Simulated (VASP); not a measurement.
These are PBEsol GGA, VASP's PBE PAW potentials (set 64) (plane waves; VASP) values and carry that method's errors.

VASP input:

### KPOINTS
```
Automatic mesh
0
Gamma
8 8 8
0 0 0
```

INCAR:
```
! general
SYSTEM   =  KBr
PREC     =  Accurate
ENCUT    =  500
LREAL    =  .FALSE.
LASPH    =  .TRUE.

! electronic loop
EDIFF    =  1E-6
NELM     =  100
ALGO     =  Normal
LMAXMIX  =  4

! smearing
ISMEAR   =  0
SIGMA    =  0.05

! functional
GGA      =  PS

! ions
IBRION   =  2
NSW      =  40
ISIF     =  3
EDIFFG   =  -0.02
PSTRESS  =  100

! output
LWAVE    =  .FALSE.
LCHARG   =  .FALSE.
```

**POSCAR**
```
KBr
1.0
  0.0000000000   3.0719131385   3.0719131385
  3.0719131385   0.0000000000   3.0719131385
  3.0719131385   3.0719131385   0.0000000000
K Br
1 1
Direct
  0.0000000000   0.0000000000   0.0000000000
  0.5000000000   0.5000000000   0.5000000000
```

POTCAR, in this order: K_sv Br (PBE.64 set). Program: vasp_std.

What VASP printed:

OSZICAR:
```
       N       E                     dE             d eps       ncg     rms          rms(c)
DAV:   1     0.103374819780E+03    0.10337E+03   -0.70552E+03   696   0.116E+03
DAV:   2    -0.111177856236E+01   -0.10449E+03   -0.97578E+02   880   0.276E+02
DAV:   3    -0.627316384581E+01   -0.51614E+01   -0.51354E+01   908   0.567E+01
DAV:   4    -0.644098949211E+01   -0.16783E+00   -0.16766E+00  1172   0.892E+00
DAV:   5    -0.644228847364E+01   -0.12990E-02   -0.12989E-02   912   0.829E-01    0.488E+00
DAV:   6    -0.630682852641E+01    0.13546E+00   -0.22228E-01   840   0.292E+00    0.354E+00
DAV:   7    -0.629639325722E+01    0.10435E-01   -0.11967E-01   884   0.224E+00    0.139E+00
DAV:   8    -0.630024979167E+01   -0.38565E-02   -0.13228E-02   904   0.108E+00    0.173E-01
DAV:   9    -0.630037582864E+01   -0.12604E-03   -0.32774E-04   924   0.134E-01    0.904E-02
DAV:  10    -0.630064688184E+01   -0.27105E-03   -0.36211E-04   832   0.132E-01    0.507E-02
DAV:  11    -0.630064426001E+01    0.26218E-05   -0.12823E-05   904   0.299E-02    0.120E-02
DAV:  12    -0.630064485455E+01   -0.59454E-06   -0.18838E-06   836   0.109E-02
   1 F= -.26819980E+01 E0= -.26819980E+01  d E =-.268200E+01
       N       E                     dE             d eps       ncg     rms          rms(c)
DAV:   1    -0.770829236162E+01   -0.14076E+01   -0.41911E+01   872   0.670E+01    0.874E+00
DAV:   2    -0.627904503004E+01    0.14292E+01   -0.29151E+00   764   0.179E+01    0.332E+00
DAV:   3    -0.591713715694E+01    0.36191E+00   -0.13757E+00  1228   0.101E+01    0.190E+00
DAV:   4    -0.592559634485E+01   -0.84592E-02   -0.20809E-02   984   0.112E+00    0.116E+00
DAV:   5    -0.593418956212E+01   -0.85932E-02   -0.20584E-02  1100   0.621E-01    0.172E-01
DAV:   6    -0.593470382909E+01   -0.51427E-03   -0.42958E-04   848   0.188E-01    0.586E-02
DAV:   7    -0.593477378960E+01   -0.69961E-04   -0.11359E-04  1128   0.660E-02    0.165E-02
DAV:   8    -0.593477753933E+01   -0.37497E-05   -0.67288E-06  1268   0.259E-02    0.764E-03
DAV:   9    -0.593477727800E+01    0.26133E-06   -0.24497E-07   580   0.589E-03
   2 F= -.27774794E+01 E0= -.27774794E+01  d E =-.954814E-01
       N       E                     dE             d eps       ncg     rms          rms(c)
DAV:   1    -0.610055306743E+01   -0.16578E+00   -0.16521E+00   836   0.134E+01    0.166E+00
DAV:   2    -0.604696042038E+01    0.53593E-01   -0.13038E-01   880   0.359E+00    0.781E-01
DAV:   3    -0.603116268140E+01    0.15798E-01   -0.47737E-02  1188   0.191E+00    0.637E-01
DAV:   4    -0.603164130233E+01   -0.47862E-03   -0.10413E-03  1196   0.241E-01    0.256E-01
DAV:   5    -0.603173289268E+01   -0.91590E-04   -0.15405E-03  1176   0.236E-01    0.414E-02
DAV:   6    -0.603172368462E+01    0.92081E-05   -0.22200E-05   912   0.468E-02    0.148E-02
DAV:   7    -0.603172269950E+01    0.98513E-06   -0.87197E-06  1060   0.193E-02
   3 F= -.27850533E+01 E0= -.27850533E+01  d E =-.103055E+00
```

**OUTCAR**
```
------------------------ aborting loop because EDIFF is reached ----------------------------------------
  FORCE on cell =-STRESS in cart. coord.  units (eV):
  Direction    XX          YY          ZZ          XY          YZ          ZX
  --------------------------------------------------------------------------------------
  Total        3.2584138      3.2584138      3.2584138     -0.0000000     -0.0000000      0.0000000
  in kB      100.3617359    100.3617359    100.3617359     -0.0000000     -0.0000000      0.0000000
  external PRESSURE =       0.3617359 kB  Pullay stress =     100.0000000 kB
  volume of cell :       52.02
      direct lattice vectors                 reciprocal lattice vectors
     0.000000000  2.962826482  2.962826482    -0.168757773  0.168757773  0.168757773
     2.962826482  0.000000000  2.962826482     0.168757773 -0.168757773  0.168757773
     2.962826482  2.962826482  0.000000000     0.168757773  0.168757773 -0.168757773
  FREE ENERGIE OF THE ION-ELECTRON SYSTEM (eV)
  ---------------------------------------------------
  free  energy   TOTEN  =        -6.0317226995 eV

  energy  without entropy=       -6.0317226995  energy(sigma->0) =       -6.03172270
  enthalpy is  TOTEN    =        -2.7850533078 eV   P V=        3.2466693917

 reached required accuracy - stopping structural energy minimisation
```
(Selected blocks of OUTCAR.)

**CONTCAR**
```
KBr
   1.00000000000000
     0.0000000000000000    2.9628264823030346    2.9628264823030346
     2.9628264823030346    0.0000000000000000    2.9628264823030346
     2.9628264823030346    2.9628264823030346    0.0000000000000000
  K               Br
     1     1
Direct
     0.0000000000000000    0.0000000000000000    0.0000000000000000
     0.5000000000000000    0.5000000000000000    0.5000000000000000
```

Energy and stress use the plane-wave basis of the starting cell.

The compound is KBr in the rock salt structure. This run relaxes it under an external pressure of 10 GPa, where real KBr has the CsCl structure instead, so the compressed rock salt cell is hypothetical. Symmetry was kept, so distortions that lower it aren't found.
